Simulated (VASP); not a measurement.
These are LDA (Ceperley-Alder, Perdew-Zunger), VASP's LDA PAW potentials (set 64) (plane waves; VASP) values and carry that method's errors.

VASP ran on this input.

### INCAR
```
LWAVE  =  .True.
EDIFF  =  1E-6
NELM  =  100
SYSTEM  =  Sn
LCHARG  =  .False.
LREAL  =  .False.
PREC  =  Accurate
ISIF  =  2
ENCUT  =  400   ! plane-wave cut-off (eV)
SIGMA  =  0.05   ! width (eV)
LASPH  =  .True.
ISMEAR  =  0
LMAXMIX  =  4   ! l cut-off of mixed one-centre charges
ALGO  =  Normal   ! blocked Davidson
LORBIT  =  11   ! lm-projected
```

POSCAR:
```
Sn
1.0
  4.4792227273   0.0000000000   0.0000000000
  0.0000000000   4.4792227273   0.0000000000
  0.0000000000   0.0000000000   6.5842363823
Sn
4
Cartesian
  0.0000000000   0.0000000000   0.0000000000
  2.2396113636   0.0000000000   1.6460590956
  2.2396113636   2.2396113636   3.2921181912
  0.0000000000   2.2396113636   4.9381772867
```

### KPOINTS
```
Automatic
0
Gamma
  5 5 4
```

File KPOINTS_OPT:
```
k-points along high-symmetry lines
15
Line-mode
Reciprocal
  0.000000   0.000000   0.000000 ! GAMMA
  0.500000   0.500000   0.000000 ! S

  0.000000   0.000000   0.000000 ! GAMMA
  0.000000   0.000000   0.500000 ! Z

  0.000000   0.000000   0.000000 ! GAMMA
  0.500000   0.000000   0.000000 ! X

  0.000000   0.000000   0.000000 ! GAMMA
  0.000000   0.500000   0.000000 ! Y

  0.000000   0.000000   0.000000 ! GAMMA
  0.500000   0.000000   0.500000 ! U

  0.000000   0.000000   0.000000 ! GAMMA
  0.000000   0.500000   0.500000 ! T

  0.500000   0.500000   0.000000 ! S
  0.500000   0.500000   0.500000 ! R

  0.000000   0.000000   0.500000 ! Z
  0.500000   0.500000   0.500000 ! R
```

POTCAR, in this order: Sn_d (LDA.64 set). Program: vasp_std.

Output

OSZICAR:
```
       N       E                     dE             d eps       ncg     rms          rms(c)
DAV:   1     0.509290498842E+03    0.50929E+03   -0.25247E+04  1204   0.215E+03
DAV:   2     0.486282571743E+02   -0.46066E+03   -0.45706E+03  1188   0.538E+02
DAV:   3    -0.155035831075E+02   -0.64132E+02   -0.63654E+02  1437   0.194E+02
DAV:   4    -0.179881169881E+02   -0.24845E+01   -0.24800E+01  1304   0.450E+01
DAV:   5    -0.180711516585E+02   -0.83035E-01   -0.83028E-01  1833   0.781E+00    0.490E+00
DAV:   6    -0.178819070060E+02    0.18924E+00   -0.96133E-02  1430   0.282E+00    0.282E+00
DAV:   7    -0.177865732855E+02    0.95334E-01   -0.17440E-01  1232   0.286E+00    0.216E-01
DAV:   8    -0.177882094785E+02   -0.16362E-02   -0.13921E-02  1420   0.111E+00    0.900E-02
DAV:   9    -0.177883920053E+02   -0.18253E-03   -0.51443E-04  1655   0.131E-01    0.311E-02
DAV:  10    -0.177883849452E+02    0.70601E-05   -0.55828E-05  1466   0.703E-02    0.864E-03
DAV:  11    -0.177883856799E+02   -0.73476E-06   -0.49841E-06  1056   0.141E-02
   1 F= -.17788386E+02 E0= -.17788097E+02  d E =-.576467E-03
       N       E                     dE             ncg
       N       E                     dE             ncg
       N       E                     dE             ncg
       N       E                     dE             ncg
       N       E                     dE             ncg
       N       E                     dE             ncg
       N       E                     dE             ncg
```

**OUTCAR**
```
------------------------ aborting loop because EDIFF is reached ----------------------------------------
  FORCE on cell =-STRESS in cart. coord.  units (eV):
  Direction    XX          YY          ZZ          XY          YZ          ZX
  --------------------------------------------------------------------------------------
  Total        1.6380699      1.6380699      0.0028951      0.0000000      0.0000000      0.0000000
  in kB       19.8669995     19.8669995      0.0351123      0.0000000      0.0000000      0.0000000
  external PRESSURE =      13.2563704 kB  Pullay stress =       0.0000000 kB
  volume of cell :      132.10
      direct lattice vectors                 reciprocal lattice vectors
     4.479222727  0.000000000  0.000000000     0.223253020  0.000000000  0.000000000
     0.000000000  4.479222727  0.000000000     0.000000000  0.223253020  0.000000000
     0.000000000  0.000000000  6.584236382     0.000000000  0.000000000  0.151877901
 POSITION                                       TOTAL-FORCE (eV/Angst)
 -----------------------------------------------------------------------------------
      0.00000      0.00000      0.00000         0.000000     -0.000000     -0.000000
      2.23961      0.00000      1.64606        -0.000000     -0.000000      0.000000
      2.23961      2.23961      3.29212         0.000000      0.000000     -0.000000
      0.00000      2.23961      4.93818        -0.000000      0.000000     -0.000000
 -----------------------------------------------------------------------------------
    total drift:                                0.000000      0.000000      0.000000
  FREE ENERGIE OF THE ION-ELECTRON SYSTEM (eV)
  ---------------------------------------------------
  free  energy   TOTEN  =       -17.7883856799 eV

  energy  without entropy=      -17.7878092125  energy(sigma->0) =      -17.78809745

 total charge

# of ion       s       p       d       tot
------------------------------------------
    1        1.170   1.258   9.971  12.399
    2        1.170   1.258   9.971  12.399
    3        1.170   1.258   9.971  12.399
    4        1.170   1.258   9.971  12.399
--------------------------------------------------
tot          4.679   5.031  39.885  49.595
```
(Selected blocks of OUTCAR.)

The compound is Sn in the diamond structure, grey tin, stable below 13 °C. This cell stands for a film (bulk, without a surface) compressed equally along both in-plane axes to a side of 4.479 Å, with almost no stress left along its height.
